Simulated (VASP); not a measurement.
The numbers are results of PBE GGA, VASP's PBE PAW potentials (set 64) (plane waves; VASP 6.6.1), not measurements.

Input for VASP

### POSCAR
```
NaF
2.3152320
  0.0000000000   1.0000000000   1.0000000000
  1.0000000000   0.0000000000   1.0000000000
  1.0000000000   1.0000000000   0.0000000000
Na F
1 1
Direct
  0.0023610000   0.0059570000   0.0124180000
  0.4976390000   0.4940430000   0.4875820000
```

**KPOINTS**
```
Automatic mesh
0
Gamma
8 8 8
0 0 0
```

**INCAR**
```
ALGO  =  Normal
ISIF  =  2
SIGMA  =  0.05   # width (eV)
ISMEAR  =  -1   # Fermi-Dirac
GGA  =  PE   # PBE
EDIFF  =  1E-6
LREAL  =  .FALSE.   # projection in real space or not
SYSTEM  =  NaF
LWAVE  =  .FALSE.
ENCUT  =  400
LCHARG  =  .FALSE.
NELM  =  100   # most electronic steps
PREC  =  Accurate
LASPH  =  .TRUE.
```

POTCAR, in this order: Na_pv F (PBE.64 set). Program: vasp_std.

Output of the run:

File OSZICAR:
```
       N       E                     dE             d eps       ncg     rms          rms(c)
DAV:   1     0.941783078234E+02    0.94178E+02   -0.70800E+03  5944   0.137E+03
DAV:   2    -0.434870175217E+01   -0.98527E+02   -0.91694E+02  6114   0.326E+02
DAV:   3    -0.937761849558E+01   -0.50289E+01   -0.50174E+01  6536   0.761E+01
DAV:   4    -0.942306708578E+01   -0.45449E-01   -0.45443E-01  6287   0.789E+00
DAV:   5    -0.942353781707E+01   -0.47073E-03   -0.47072E-03  6617   0.812E-01    0.519E+00
DAV:   6    -0.857804874591E+01    0.84549E+00   -0.34521E+00  6819   0.179E+01    0.186E+00
DAV:   7    -0.856518511667E+01    0.12864E-01   -0.26720E-02  5795   0.261E+00    0.108E+00
DAV:   8    -0.856384592180E+01    0.13392E-02   -0.26293E-02  5753   0.408E+00    0.105E-01
DAV:   9    -0.856465960810E+01   -0.81369E-03   -0.33082E-03  6524   0.602E-01    0.587E-02
DAV:  10    -0.856463439488E+01    0.25213E-04   -0.26769E-04  6005   0.248E-01    0.978E-03
DAV:  11    -0.856463447647E+01   -0.81591E-07   -0.98119E-06  6656   0.653E-02
   1 F= -.85646345E+01 E0= -.85646345E+01  d E =-.732038E-10
```

OUTCAR:
```
------------------------ aborting loop because EDIFF is reached ----------------------------------------
  FORCE on cell =-STRESS in cart. coord.  units (eV):
  Direction    XX          YY          ZZ          XY          YZ          ZX
  --------------------------------------------------------------------------------------
  Total       -0.6993004     -0.7467421     -0.8052610     -0.0259825     -0.0113594     -0.0143872
  in kB      -45.1399213    -48.2022915    -51.9796924     -1.6771728     -0.7332480     -0.9286929
  external PRESSURE =     -48.4406351 kB  Pullay stress =       0.0000000 kB
  volume of cell :       24.82
      direct lattice vectors                 reciprocal lattice vectors
     0.000000000  2.315232000  2.315232000    -0.215961079  0.215961079  0.215961079
     2.315232000  0.000000000  2.315232000     0.215961079 -0.215961079  0.215961079
     2.315232000  2.315232000  0.000000000     0.215961079  0.215961079 -0.215961079
  FREE ENERGIE OF THE ION-ELECTRON SYSTEM (eV)
  ---------------------------------------------------
  free  energy   TOTEN  =        -8.5646344765 eV

  energy  without entropy=       -8.5646344764  energy(sigma->0) =       -8.56463448
```
(Selected blocks of OUTCAR.)

At this cut-off the stress carries a Pulay error, which pulls relaxed volumes low.

The structure is a typed NaF crystal (Fm-3m). The cell was not relaxed at this level, atoms are displaced from their ideal sites.
